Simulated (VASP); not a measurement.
Here is the system:

```yaml
crystal:
  lattice:
    - [0.00000, 2.73061, 2.73061]
    - [2.73061, 0.00000, 2.73061]
    - [2.73061, 2.73061, 0.00000]
  atoms:
    - { symbol: Ce, position: [0.00000, 0.00000, 0.00000] }
    - { symbol: O, position: [0.25458, 0.25458, 0.24542] }
    - { symbol: O, position: [0.75000, 0.75000, 0.75000] }
```

The numbers are results of PBE GGA, VASP's PBE PAW potentials (set 64) (plane waves; VASP 6.6.1), not measurements. Numerical set-up: 600 eV cut-off, 6×6×6 Γ-centred mesh, Gaussian smearing of 0.050 eV, potentials Ce O.

What does the run give for the energy per atom (σ→0), largest force?

| Quantity | Result |
|---|---|
| energy per atom (σ→0) | -8.744 eV/atom |
| largest force | 0.168 eV/Å |

Only differences to runs with the same potentials and settings are physical.

The compound is CeO2 in the fluorite structure. This cell was strained or had an atom moved on purpose. The run is not spin-polarised, so no magnetic state was tried.
